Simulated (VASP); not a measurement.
The cell holds one BN (wurtzite) (1 0 -1 0) slab, with vacuum along c, ions free to move until forces fall under 0.03 eV/Å, no reconstruction beyond this cell, dipole correction on. Ionisation potential and electron affinity count from the cell's own band edges, surface states included.

```
CELL_PARAMETERS angstrom
      4.20491     0.00000     0.00000
      0.00000     2.54239     0.00000
      0.00000     0.00000    25.96413
ATOMIC_POSITIONS crystal
  B  0.02924 0.00000 0.67507
  B  0.49370 0.50000 0.65949
  B  0.00469 0.50000 0.59811
  B  0.49824 0.00000 0.57104
  B  0.00067 0.00000 0.51405
  B  0.50067 0.50000 0.48595
  B  0.99824 0.50000 0.42896
  B  0.50469 0.00000 0.40189
  B  0.99370 0.00000 0.34051
  B  0.52924 0.50000 0.32493
  N  0.35759 0.00000 0.68157
  N  0.86772 0.50000 0.65892
  N  0.37436 0.50000 0.59852
  N  0.87416 0.00000 0.57125
  N  0.37464 0.00000 0.51382
  N  0.87464 0.50000 0.48618
  N  0.37416 0.50000 0.42875
  N  0.87436 0.00000 0.40148
  N  0.36772 0.00000 0.34108
  N  0.85759 0.50000 0.31843
```

Method: PBEsol GGA, VASP's PBE PAW potentials (set 64) (plane waves; VASP). Numerical set-up: 450 eV cut-off, 5×8×1 Γ-centred mesh, Gaussian smearing of 0.050 eV, potentials B N.

At this cut-off the stress carries a Pulay error, which pulls relaxed volumes low. Slab and bulk use different k-meshes, so the surface energy is good to a few per cent at best.

Problem. Predict its surface energy, ionisation potential, electron affinity.

Solution. 
The surface energy is 2.29 J/m² and the ionisation potential comes out as 6.49 eV. The electron affinity comes out as 2.67 eV.

The cell is a thin slab with vacuum, built from BN (wurtzite, a metastable high-pressure form): (100) face.
